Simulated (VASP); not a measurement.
OSZICAR of a VASP run on ZrS2:

File OSZICAR:
```
       N       E                     dE             d eps       ncg     rms          rms(c)
DAV:   1     0.109578212436E+03    0.10958E+03   -0.89938E+03   376   0.744E+02
DAV:   2    -0.111316372472E+02   -0.12071E+03   -0.11993E+03   368   0.199E+02
DAV:   3    -0.232046789135E+02   -0.12073E+02   -0.12058E+02   488   0.566E+01
DAV:   4    -0.233537419205E+02   -0.14906E+00   -0.14903E+00   352   0.703E+00
DAV:   5    -0.233595579066E+02   -0.58160E-02   -0.58158E-02   432   0.103E+00    0.178E+01
DAV:   6    -0.214328482338E+02    0.19267E+01   -0.78490E+00   312   0.159E+01    0.889E+00
DAV:   7    -0.213536271267E+02    0.79221E-01   -0.75592E-01   400   0.510E+00    0.302E+00
DAV:   8    -0.213581418947E+02   -0.45148E-02   -0.68456E-02   360   0.169E+00    0.836E-01
DAV:   9    -0.213557195211E+02    0.24224E-02   -0.63203E-03   416   0.591E-01    0.400E-01
DAV:  10    -0.213546373585E+02    0.10822E-02   -0.22710E-03   360   0.304E-01    0.139E-01
DAV:  11    -0.213545479755E+02    0.89383E-04   -0.10856E-04   400   0.741E-02    0.654E-02
DAV:  12    -0.213543079961E+02    0.23998E-03   -0.29116E-04   352   0.702E-02    0.193E-02
DAV:  13    -0.213544110012E+02   -0.10301E-03   -0.87274E-05   344   0.390E-02    0.132E-02
DAV:  14    -0.213546874353E+02   -0.27643E-03   -0.79480E-05   328   0.352E-02    0.195E-02
DAV:  15    -0.213547918365E+02   -0.10440E-03   -0.57038E-06   376   0.120E-02    0.487E-03
DAV:  16    -0.213548894793E+02   -0.97643E-04   -0.10493E-05   320   0.105E-02    0.152E-02
DAV:  17    -0.213549162883E+02   -0.26809E-04   -0.62953E-07   272   0.346E-03    0.417E-03
DAV:  18    -0.213549644262E+02   -0.48138E-04   -0.28743E-06   288   0.538E-03    0.515E-03
DAV:  19    -0.213549727803E+02   -0.83541E-05   -0.25661E-07   288   0.194E-03    0.200E-03
DAV:  20    -0.213549785864E+02   -0.58060E-05   -0.23281E-07   256   0.153E-03    0.298E-04
DAV:  21    -0.213549802614E+02   -0.16750E-05   -0.50033E-08   240   0.807E-04    0.375E-04
DAV:  22    -0.213549808114E+02   -0.54996E-06   -0.15775E-08   216   0.482E-04
   1 F= -.21354981E+02 E0= -.21354259E+02  d E =-.144311E-02
```

**Question.** Which electronic solver shows in the log?

**Answer.** It is blocked Davidson (ALGO = Normal, or the opening steps of other solvers). The INCAR had ALGO = Normal.

**Question.** Can the final energy be trusted as converged?

**Answer.** The calculation finished and met its thresholds. It stopped with EDIFF = 1E-6, NELM = 100 (PBE GGA, plane waves, VASP's PBE PAW potentials (set 64)).  The cell holds a wide vacuum, so values per volume refer to the whole cell.

The cell is a sheet with vacuum, built from a generated structure.
